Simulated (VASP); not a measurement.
# MoSeS in VASP: single point with PBEsol+D3(BJ)

Aim: the single point of MoSeS with PBEsol+D3(BJ).

All numbers are computed with VASP 6.6.1; they aren't measurements. Logs are shortened: lines on timing, memory, paths and dates and some standing lists are left out, and cuts for length are marked.

## 1. The cell of the first run

The cell holds a sheet with vacuum, 3 atoms: a = 3.176 Å, b = 3.176 Å, c = 30.200 Å, α = 90.00°, β = 90.00°, γ = 120.00°.

## 2. Single point, PBEsol+D3(BJ)

File INCAR:

```
  PREC = Accurate
  ENCUT = 400
  EDIFF = 1E-6
  ISMEAR = 0
  SIGMA = 0.03
  LREAL = F
  LASPH = T
  NELM = 120
  ALGO = Normal
  ISIF = 2
  LWAVE = F
  LCHARG = F
  LDIPOL = T
  IDIPOL = 3
  DIPOL = 0.5 0.5 0.284
  GGA = PS
  IVDW = 12
  NBANDS = 20
  GGA_COMPAT = F
  NELMDL = -8
```

File KPOINTS:

```
Automatic mesh
0
Gamma
  12 12 1
```

File POSCAR:

```
MoSeS
1.0
    3.1756113744      0.0000000000      0.0000000000
   -1.5878056872      2.7501601228      0.0000000000
    0.0000000000      0.0000000000     30.1999999990
S Mo Se
1 1 1
Direct
    0.6666666667      0.3333333333      0.2313793579
    0.3333333333      0.6666666667      0.2820871756
    0.6666666667      0.3333333333      0.3385202215
```

Potentials or basis: VASP PAW PBE potentials, release 64 (S, Mo_sv, Se).

On the command line:

```sh
$ cat potpaw_PBE.64/S/POTCAR potpaw_PBE.64/Mo_sv/POTCAR potpaw_PBE.64/Se/POTCAR > POTCAR
$ mpirun -np 1 vasp_std > vasp.out
```

OUTCAR:

```text
PREC = Accurate
   ENCUT = 400
   EDIFF = 1E-6
   ISMEAR = 0
   LREAL = F
   LASPH = T
   NELM = 120
   ISIF = 2
   GGA = PS
   IVDW = 12
   NELMDL = -8
 IVDW          = 12

 ion  position               nearest neighbor table
   1  0.667  0.333  0.231-   2 2.39   2 2.39   2 2.39
   2  0.333  0.667  0.282-   1 2.39   1 2.39   1 2.39   3 2.50   3 2.50   3 2.50
   3  0.667  0.333  0.339-   2 2.50   2 2.50   2 2.50

  LATTYP: Found a hexagonal cell.
 ALAT       =     3.1756113744
 C/A-ratio  =     9.5099797924

  Lattice vectors:

 A1 = (   3.1756113744,   0.0000000000,   0.0000000000)
 A2 = (  -1.5878056872,   2.7501601228,   0.0000000000)
 A3 = (   0.0000000000,   0.0000000000,  30.1999999990)

Analysis of symmetry for initial positions (statically):
=====================================================================
 Subroutine PRICEL returns:
 Original cell was already a primitive cell.

 Routine SETGRP: Setting up the symmetry group for a
 hexagonal supercell.

 Subroutine GETGRP returns: Found  6 space group operations
 (whereof  6 operations were pure point group operations)
 out of a pool of 24 trial point group operations.

The static configuration has the point symmetry C_3v.

Analysis of symmetry for dynamics (positions and initial velocities):
=====================================================================
 Subroutine PRICEL returns:
 Original cell was already a primitive cell.

 Routine SETGRP: Setting up the symmetry group for a
 hexagonal supercell.

 Subroutine GETGRP returns: Found  6 space group operations
 (whereof  6 operations were pure point group operations)
 out of a pool of 24 trial point group operations.

The dynamic configuration has the point symmetry C_3v.

 Subroutine INISYM returns: Found  6 space group operations
 (whereof  6 operations are pure point group operations),
 and found     1 'primitive' translations

----------------------------------------------------------------------------------------

                                     Primitive cell

  volume of cell :     263.7499

  direct lattice vectors                    reciprocal lattice vectors
     3.175611374  0.000000000  0.000000000     0.314899993  0.181807596  0.000000000
    -1.587805687  2.750160123  0.000000000     0.000000000  0.363615192  0.000000000
     0.000000000  0.000000000 30.199999999     0.000000000  0.000000000  0.033112583

  length of vectors
     3.175611374  3.175611374 30.199999999     0.363615192  0.363615192  0.033112583

  position of ions in fractional coordinates (direct lattice)
     0.666666667  0.333333333  0.231379358
     0.333333333  0.666666667  0.282087176
     0.666666667  0.333333333  0.338520221

  ion indices of the primitive-cell ions
   primitive index   ion index
                 1           1
                 2           2
                 3           3

----------------------------------------------------------------------------------------

 KPOINTS: Automatic mesh

Automatic generation of k-mesh.
 Grid dimensions read from file:
 generate k-points for:   12   12    1

 Generating k-lattice:

  Cartesian coordinates                     Fractional coordinates (reciprocal lattice)
     0.026241666  0.015150633  0.000000000     0.083333333  0.000000000  0.000000000
     0.000000000  0.030301266  0.000000000     0.000000000  0.083333333  0.000000000
     0.000000000  0.000000000  0.033112583     0.000000000  0.000000000  1.000000000

  Length of vectors
     0.030301266  0.030301266  0.033112583

  Shift w.r.t. Gamma in fractional coordinates (k-lattice)
     0.000000000  0.000000000  0.000000000

 Subroutine IBZKPT returns following result:
 ===========================================

 Found     19 irreducible k-points:

 Following reciprocal coordinates:
            Coordinates               Weight
  0.000000  0.000000  0.000000      1.000000
  0.083333  0.000000  0.000000      6.000000
  0.166667  0.000000  0.000000      6.000000
  0.250000  0.000000  0.000000      6.000000
  0.333333  0.000000  0.000000      6.000000
  0.416667 -0.000000  0.000000      6.000000
[... 11 lines left out ...]
  0.333333  0.250000  0.000000     12.000000
  0.333333  0.333333  0.000000      2.000000
   k-points           NKPTS =     19   k-points in BZ     NKDIM =     19   number of bands    NBANDS=     20
   number of dos      NEDOS =    301   number of ions     NIONS =      3
   total plane-waves  NPLWV = 115200
   dimension x,y,z NGX =    24 NGY =   24 NGZ =  200
   dimension x,y,z NGXF=    48 NGYF=   48 NGZF=  400
   ions per type =               1   1   1
   NGX,Y,Z   is equivalent  to a cutoff of  12.56, 12.56, 11.01 a.u.
   NGXF,Y,Z  is equivalent  to a cutoff of  25.13, 25.13, 22.02 a.u.
 SYSTEM =  unknown system
   PREC   = accura    normal or accurate (medium, high low for compatibility)
   ISTART =      0    job   : 0-new  1-cont  2-samecut
   ICHARG =      2    charge: 1-file 2-atom 10-const
   ISPIN  =      1    spin polarized calculation?
   LNONCOLLINEAR =      F non collinear calculations
   LSORBIT =      F    spin-orbit coupling
   LASPH  =      T    aspherical Exc in radial PAW
   ENCUT  =  400.0 eV  29.40 Ry    5.42 a.u.   5.18  5.18 49.25*2*pi/ulx,y,z
   NELM   =    120;   NELMIN=  2; NELMDL= -8     # of ELM steps
   EDIFF  = 0.1E-05   stopping-criterion for ELM
   LREAL  =      F    real-space projection
[... 7 lines left out ...]
   TEBEG  =    0.0;   TEEND  =   0.0 temperature during run
   PSTRESS=    0.0 pullay stress
   NELECT =      26.0000    total number of electrons
   NUPDOWN=      -1.0000    fix difference up-down
   EMIN   =  10.00;   EMAX   =-10.00  energy-range for DOS
   EFERMI =   0.00;   METHOD = LEGACY
   ISMEAR =     0;   SIGMA  =   0.03  broadening in eV -4-tet -1-fermi 0-gaus
   EFERMI_NEDOS =   21; number of points for ismear=-14 and -15
   IALGO  =     38    algorithm
   IMIX   =      4    mixing-type and parameters
     AMIX     =   0.40;   BMIX     =  1.00
     AMIX_MAG =   1.60;   BMIX_MAG =  1.00
  volume/ion in A,a.u.               =      87.92       593.29
  Fermi-wavevector in a.u.,A,eV,Ry     =   0.756255  1.429116  7.781476  0.571922
  Thomas-Fermi vector in A             =   1.854335
   LORBIT       =      0    0 simple, 1 ext, 2 COOP (PROOUT), +10 PAW based schemes
   GGA     = PS    functional components
   LHFCALC =     F    Hartree Fock is set to
   AEXX    =    0.0000 exact exchange contribution
   IVDW    =    12    specifies the selected vdW correction
   LEPSILON=     F    determine dielectric tensor
   LRPA    =     F    only Hartree local field effects (RPA)
 non-spin polarized calculation
 Gauss-broadening in eV      SIGMA  =   0.03
  energy-cutoff  :      400.00
  volume of cell :      263.75
 maximum number of plane-waves:      4823
 NGX is ok and might be reduce to    24
   NGX = 11   NGY = 11   NGZ = 99

 number of electron      26.0000000 magnetization

 dipolmoment           0.000000      0.000000     -0.034233 electrons x Angstroem

 Free energy of the ion-electron system (eV)
  ---------------------------------------------------
  ext. energy  EPLUGINS =         0.00000000
  ---------------------------------------------------
  free energy    TOTEN  =       -22.47256869 eV

  energy without entropy =      -22.47256869  energy(sigma->0) =      -22.47256869

 E-fermi :  -2.8793     XC(G=0):  -2.6623

 val. band max:       -3.0591086334   @ k =   0.3333   0.3333   0.0000
 cond. band min:      -1.3383355886   @ k =   0.1667   0.1667   0.0000
 fundamental gap:      1.7207730448
 Fermi energy:        -2.8792910636

 k-point     1 :       0.0000    0.0000    0.0000
  band No.  band energies     occupation
      1     -63.6951      2.00000
      2     -37.9341      2.00000
      3     -37.6583      2.00000
      4     -37.6583      2.00000
      5     -17.5273      2.00000
      6     -16.1492      2.00000
[... 12 lines left out ...]
     19       2.4259      0.00000
     20       2.5819      0.00000

 k-point     2 :       0.0833    0.0000    0.0000
  band No.  band energies     occupation
      1     -63.6924      2.00000
      2     -37.9287      2.00000
      3     -37.6848      2.00000
      4     -37.6643      2.00000
      5     -17.4192      2.00000
      6     -16.0950      2.00000
[... 12 lines left out ...]
     19       2.5753      0.00000
     20       2.7383      0.00000

 k-point     3 :       0.1667    0.0000    0.0000
  band No.  band energies     occupation
      1     -63.6852      2.00000
      2     -37.9138      2.00000
      3     -37.7571      2.00000
      4     -37.6807      2.00000
      5     -17.1095      2.00000
      6     -15.9406      2.00000
[... 12 lines left out ...]
     19       2.9916      0.00000
     20       3.1443      0.00000

 k-point     4 :       0.2500    0.0000    0.0000
  band No.  band energies     occupation
      1     -63.6754      2.00000
      2     -37.8936      2.00000
      3     -37.8547      2.00000
      4     -37.7032      2.00000
      5     -16.6439      2.00000
      6     -15.7119      2.00000
[... 12 lines left out ...]
     19       3.6624      0.00000
     20       3.7512      0.00000

 k-point     5 :       0.3333    0.0000    0.0000
  band No.  band energies     occupation
      1     -63.6655      2.00000
      2     -37.9507      2.00000
      3     -37.8732      2.00000
      4     -37.7255      2.00000
      5     -16.1095      2.00000
      6     -15.4556      2.00000
[... 12 lines left out ...]
     19       4.3734      0.00000
     20       4.5841      0.00000
[... 238 lines left out ...]
      6     -15.0559      2.00000
[... 12 lines left out ...]
     19       5.6192      0.00000
     20       6.1279      0.00000

 k-point    17 :       0.2500    0.2500    0.0000
  band No.  band energies     occupation
      1     -63.6556      2.00000
      2     -37.9740      2.00000
      3     -37.8528      2.00000
      4     -37.8214      2.00000
      5     -15.5083      2.00000
      6     -15.1403      2.00000
[... 12 lines left out ...]
     19       5.0776      0.00000
     20       5.4517      0.00000

 k-point    18 :       0.3333    0.2500    0.0000
  band No.  band energies     occupation
      1     -63.6519      2.00000
      2     -37.9788      2.00000
      3     -37.8601      2.00000
      4     -37.8454      2.00000
      5     -15.2659      2.00000
      6     -14.9998      2.00000
[... 12 lines left out ...]
     19       4.9329      0.00000
     20       6.0281      0.00000

 k-point    19 :       0.3333    0.3333    0.0000
  band No.  band energies     occupation
      1     -63.6506      2.00000
      2     -37.9495      2.00000
      3     -37.9053      2.00000
      4     -37.8427      2.00000
      5     -15.1806      2.00000
      6     -14.9414      2.00000
[... 12 lines left out ...]
     19       4.1197      0.00000
     20       6.4028      0.00000

------------------------ aborting loop because EDIFF is reached ----------------------------------------

 vacuum level on the upper side and lower side of the slab       (xc-potential included)        -0.356         0.339

 Edisp (eV)   -0.81089

 E8    (eV) :    -0.5432

  FORCE on cell =-STRESS in cart. coord.  units (eV):
  Direction    XX          YY          ZZ          XY          YZ          ZX
  --------------------------------------------------------------------------------------
  -------------------------------------------------------------------------------------
  Total      -0.04086    -0.04086    -0.02867     0.00000     0.00000     0.00000
  in kB      -0.24819    -0.24819    -0.17414     0.00000     0.00000     0.00000
  external pressure =       -0.22 kB  Pullay stress =        0.00 kB

 VOLUME and BASIS-vectors are now :
 -----------------------------------------------------------------------------
  energy-cutoff  :      400.00
  volume of cell :      263.75
      direct lattice vectors                 reciprocal lattice vectors
     3.175611374  0.000000000  0.000000000     0.314899993  0.181807596  0.000000000
    -1.587805687  2.750160123  0.000000000     0.000000000  0.363615192  0.000000000
     0.000000000  0.000000000 30.199999999     0.000000000  0.000000000  0.033112583

 POSITION                                       TOTAL-FORCE (eV/Angst)
 -----------------------------------------------------------------------------------
      1.58781      0.91672      6.98766         0.000000     -0.000000     -0.002683
     -0.00000      1.83344      8.51903        -0.000000      0.000000     -0.046517
      1.58781      0.91672     10.22331         0.000000      0.000000      0.049201
 -----------------------------------------------------------------------------------
    total drift:                                0.000000     -0.000000      0.000275

  FREE ENERGIE OF THE ION-ELECTRON SYSTEM (eV)
  ---------------------------------------------------
  free  energy   TOTEN  =       -23.2834587417 eV

  energy  without entropy=      -23.2834587417  energy(sigma->0) =      -23.28345874

 vacuum level on the upper side and lower side of the slab         2.215         2.924
```

Wall time 2 min (1 thread of Intel Xeon 8481C, shared host); peak memory 0.35 GiB.

Results:

* Free energy: -23.2835 eV
* Largest force: 0.049 eV/Å
* Band gap on the k mesh: 1.72 eV (least direct gap 1.80 eV)
* Dispersion energy per atom: -0.270 eV

Forces on the atoms (eV/Å):
```
S    0.000  0.000 -0.003
Mo   0.000  0.000 -0.047
Se   0.000  0.000  0.049
```

Levels at points of the mesh, in eV from the valence-band top:
| k point | band 10 | band 11 | band 12 | band 13 | band 14 | band 15 | band 16 | band 17 |
| --- | --- | --- | --- | --- | --- | --- | --- | --- |
| (0.00, 0.00, 0.00) | -2.09 | -1.10 | -1.10 | -0.17 | 3.02 | 3.02 | 3.40 | 3.40 |
| (0.50, 0.00, 0.00) | -3.00 | -2.01 | -0.68 | -0.60 | 2.34 | 2.71 | 3.82 | 4.41 |

Caveat: the PAW data sets were made with another functional, which shifts forces and pressure a little.
